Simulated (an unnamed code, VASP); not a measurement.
## LiBeF3: VASP beside the unnamed code

File INCAR:

```
PREC = Accurate ; ENCUT = 600
EDIFF = 1E-6 ; ISMEAR = 0
SIGMA = 0.02 ; LREAL = False
LASPH = True ; NELM = 100
ALGO = Normal ; ISIF = 3
LWAVE = False ; LCHARG = False
GGA = PE ; IBRION = 2
NSW = 100 ; EDIFFG = -0.01
```

The input KPOINTS:

```
Automatic mesh
0
Gamma
  6 6 6
```

POSCAR

```
LiBeF3
1.0
    3.5060808400      0.0000000000      0.0000000000
    0.0000000000      3.5060808400      0.0000000000
    0.0000000000      0.0000000000      3.5060808400
Li Be F
1 1 3
Direct
    0.5000000000      0.5000000000      0.5000000000
    0.0000000000      0.0000000000      0.0000000000
    0.5000000000      0.0000000000      0.0000000000
    0.0000000000      0.0000000000      0.5000000000
    0.0000000000      0.5000000000      0.0000000000
```

Input for the unnamed code:

```yaml
crystal:
  lattice:
    - [3.50608084, 0.0, 0.0]
    - [0.0, 3.50608084, 0.0]
    - [0.0, 0.0, 3.50608084]
  atoms:
    - { symbol: Li, position: [0.5, 0.5, 0.5] }
    - { symbol: Be, position: [0.0, 0.0, 0.0] }
    - { symbol: F, position: [0.5, 0.0, 0.0] }
    - { symbol: F, position: [0.0, 0.0, 0.5] }
    - { symbol: F, position: [0.0, 0.5, 0.0] }
basis:
  ecutwfc: 420
kpoints:
  mp_grid: { grid: [6, 6, 6] }
hamiltonian:
  xc: pbe
scf:
  occupations: { method: gaussian, width: 0.02 }
output:
  forces: true
  stress: true
  eigenvalues: true
  write_density: true
  write_potential: true
  elf: true
  volumetric_format: npy
relax:
  adjacent_minimum: "off"
  f_tol: 0.01
  max_steps: 80
  cell: { stress_tol: 0.05 }
```

Change from the starting cell: species swapped into the RbCuF3 type (Pm-3m, No. 221).

Alike in both runs: task relaxation of cell and atoms; functional PBE; k mesh 6 × 6 × 6; occupations gaussian, width 0.02 eV; no spin polarisation.

|  | VASP | unnamed code |
| --- | --- | --- |
| version | VASP 6.6.1 | unnamed code |
| potentials or method | VASP PAW PBE potentials, release 64 (Li_sv, Be, F) | scalar-relativistic, plane waves, PAW |
| plane-wave cutoff (eV) | 600 | 420 |
| valence electrons in the cell | 26 | 26 |

|  | VASP | unnamed code | unnamed code less VASP |
| --- | --- | --- | --- |
| gap on the k mesh at the Fermi level, each at its own relaxed structure (eV) | 7.54 | 7.52 | -0.020 |
| relaxed volume (Å³/atom) | 8.52 | 8.56 | +0.038 |
| relaxed cell length with the largest relative difference (Å) | 3.493 | 3.498 | +0.0052 |

Caveats: the cutoff is under 1.25 times the usual one of these potentials, so pressure, stress and relaxed cells hold a basis-set (Pulay) error (VASP). A k mesh can miss the band edges.

Run times:

- unnamed code: 5.9 s of wall time on 1 thread of an Arm Neoverse V2, started by `dft run input.yaml --threads 1 --pin off --max-ram 2048MiB --backend cpu --events-out ev --progress --plain --runs-dir out`.

Each time is that of a single run on a shared host, so it is rough. The unnamed code's time covers its whole relaxation, of 6 steps. The unnamed code was a development build.
